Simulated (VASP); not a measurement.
Method: optB86b-vdW, VASP's PBE PAW potentials (set 64) (plane waves; VASP 6.6.1).

Input for VASP

INCAR:
```
SYSTEM = PbI2
PREC = Accurate
ENCUT = 520
EDIFF = 1E-7
NELM = 100
ALGO = Normal
LREAL = .FALSE.
LASPH = .TRUE.
ISMEAR = -5
GGA = MK
PARAM1 = 0.1234
PARAM2 = 1.0
LUSE_VDW = .TRUE.
AGGAC = 0.0
LMAXMIX = 4
LWAVE = .FALSE.
LCHARG = .TRUE.
LORBIT = 11
NEDOS = 601
ISIF = 2
LEFG = .TRUE.
```

### KPOINTS
```
Regular mesh
0
gamma
 6 6 4
```

POSCAR:
```
PbI2
1
    2.2815251080    -3.9517175648     0.0000000000
    2.2815251080     3.9517175648     0.0000000000
    0.0000000000     0.0000000000     7.0353460525
Pb I
1 2
Direct
  0.0000000000   0.0000000000   0.0000000000
  0.3333330000   0.6666670000   0.2693141489
  0.6666670000   0.3333330000   0.7306858511
```

POTCAR, in this order: Pb_d I (PBE.64 set). Program: vasp_std.

Unless said otherwise, spin-orbit coupling is left out, though it shifts the bands of the heavy elements here.

**Question.** Estimate the energy per atom (σ→0), band gap (on the k-mesh).

**Answer.** 
```
Quantity                           Value
------------------------  --------------
energy per atom (σ→0)     -0.547 eV/atom
band gap (on the k-mesh)         2.17 eV
```

File OSZICAR:
```
...
DAV:   7    -0.163850390493E+01    0.22116E-02   -0.17662E-01  1052   0.217E+00    0.104E+00
DAV:   8    -0.164127045575E+01   -0.27666E-02   -0.22366E-02   902   0.142E+00    0.203E-01
DAV:   9    -0.164137183285E+01   -0.10138E-03   -0.33860E-03   938   0.457E-01    0.873E-02
DAV:  10    -0.164152382168E+01   -0.15199E-03   -0.42299E-04   890   0.169E-01    0.303E-02
DAV:  11    -0.164154736870E+01   -0.23547E-04   -0.50977E-05  1000   0.464E-02    0.125E-02
DAV:  12    -0.164154829095E+01   -0.92225E-06   -0.10560E-05   990   0.200E-02    0.412E-03
DAV:  13    -0.164154831520E+01   -0.24242E-07   -0.78451E-07   978   0.534E-03
   1 F= -.16415483E+01 E0= -.16415483E+01  d E =0.000000E+00
```

The compound is PbI2 in the 1T layered structure. It was relaxed first.
